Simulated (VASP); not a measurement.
Input:

```xyz
18
Lattice="4.4466 0.0000 0.0000 0.0000 6.2885 0.0000 0.0000 0.0000 28.5539" Properties=species:S:1:pos:R:3 pbc="T T T"
Ba     0.0000     0.0000     8.7187
Ba     2.2233     3.1442    10.9420
Ba     0.0000     0.0000    13.1653
Ba     2.2233     3.1442    15.3886
Ba     0.0000     0.0000    17.6119
Ba     2.2233     3.1442    19.8352
F      2.2233     1.5721     8.7187
F      0.0000     1.5721    10.9420
F      0.0000     4.7163    10.9420
F      2.2233     4.7163     8.7187
F      2.2233     1.5721    13.1653
F      0.0000     1.5721    15.3886
F      0.0000     4.7163    15.3886
F      2.2233     4.7163    13.1653
F      2.2233     1.5721    17.6119
F      0.0000     1.5721    19.8352
F      0.0000     4.7163    19.8352
F      2.2233     4.7163    17.6119
```

Level of theory: PBE GGA, VASP's PBE PAW potentials (set 64) (plane waves; VASP 6.6.1). Settings: PREC = Normal, LREAL = Auto, EDIFF = 1E-5, 450 eV cut-off, 5×3×1 Γ-centred mesh, Gaussian smearing of 0.050 eV, potentials Ba_sv F.

At this cut-off the stress carries a Pulay error, which pulls relaxed volumes low.

Problem. The ions are relaxed. What does this cell relax into?

Solution. 
```xyz
18
Lattice="4.4466 0.0000 0.0000 0.0000 6.2885 0.0000 0.0000 0.0000 28.5539" Properties=species:S:1:pos:R:3 pbc="T T T"
Ba     4.4466     0.0000     8.8513
Ba     2.2233     3.1442    10.8346
Ba     4.4466     0.0000    13.1995
Ba     2.2233     3.1442    15.3543
Ba     4.4466     0.0000    17.7192
Ba     2.2233     3.1442    19.7025
F      2.2233     1.4646     8.7447
F      4.4466     1.5655    10.9315
F      4.4466     4.7230    10.9315
F      2.2233     4.8238     8.7447
F      2.2233     1.5760    13.1421
F      4.4466     1.5682    15.4117
F      4.4466     4.7203    15.4117
F      2.2233     4.7124    13.1421
F      2.2233     1.5788    17.6224
F      4.4466     1.6796    19.8092
F      4.4466     4.6088    19.8092
F      2.2233     4.7097    17.6224
```

Problem. How much energy does the relaxation gain?

Solution. The energy (σ→0) changes by -14.6 meV/atom, in 11 ionic steps.

```
step  E(σ→0) (eV)  max force (eV/Å)  pressure (GPa)  volume (Å³)
----  -----------  ----------------  --------------  -----------
1       -101.1031             0.745           -1.43       798.43
2       -101.2165             0.476           -1.35       798.43
3       -101.3211             0.310           -1.07       798.43
4       -101.3215             0.320           -1.09       798.43
5       -101.3486             0.115           -1.07       798.43
6       -101.3552             0.124           -1.03       798.43
7       -101.3622             0.061           -1.01       798.43
8       -101.3629             0.046           -0.99       798.43
9       -101.3630             0.037           -0.99       798.43
10      -101.3640             0.033           -0.99       798.43
11      -101.3651             0.030           -0.97       798.43
```

The cell is a thin slab with vacuum, built from BaF2 (fluorite): (110) face.
